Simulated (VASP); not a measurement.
```
CELL_PARAMETERS angstrom
      0.00000     3.19198     3.16006
      3.19198     0.00000     3.16006
      3.19198     3.19198     0.00000
ATOMIC_POSITIONS crystal
  K  0.00000 0.00000 0.00000
  Cl 0.50000 0.50000 0.50000
```

These are PBE GGA, VASP's PBE PAW potentials (set 64) (plane waves; VASP 6.6.1) values and carry that method's errors. Run with 480 eV cut-off, 8×8×8 Γ-centred mesh, Gaussian smearing of 0.050 eV, potentials K_sv Cl.

Estimate the energy per atom (σ→0), band gap (on the k-mesh) with the smallest direct gap where there is one.

The band gap (on the k-mesh) is 5.07 eV and the smallest direct gap (on the k-mesh) comes out as 5.07 eV. The energy per atom (σ→0) comes out as -3.405 eV/atom.

The absolute energy has meaning only against runs of the same code, potentials and settings.

The compound is KCl in the rock salt structure. This cell was strained or had an atom moved on purpose.
